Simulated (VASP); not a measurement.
Consider the following.

```
CELL_PARAMETERS angstrom
      3.11840     0.00000     0.00000
     -1.55920     2.70061     0.00000
      0.00000     0.00000    28.01295
ATOMIC_POSITIONS crystal
  Re 0.00000 0.00000 0.50000
  Se 0.33333 0.66667 0.56369
  Se 0.66667 0.33333 0.43631
```

Calculation: PBEsol GGA, VASP's PBE PAW potentials (set 64) (plane waves; VASP). Numerical set-up: 400 eV cut-off, 13×13×1 Γ-centred mesh, tetrahedra with Blöchl corrections, potentials Re Se.

The cell holds a wide vacuum, so values per volume refer to the whole cell. The cores are frozen, which limits the accuracy of field gradients.

Give the principal components of the electric field gradient (V/Å²) and the asymmetry η at each nucleus.

| atom | Vxx | Vyy | Vzz | η |
|---|---|---|---|---|
| Re1 | 66.1 | 66.1 | -132.1 | 0.00 |
| Se2 | 37.5 | 37.5 | -75.0 | 0.00 |
| Se3 | 37.5 | 37.5 | -75.0 | 0.00 |

The cell is a hypothetical, undistorted CdI2-type (1T) sheet with vacuum, run without spin polarisation. Real ReSe2 has a distorted structure with clustered Re atoms, so its field gradients needn't be axial as they are here.
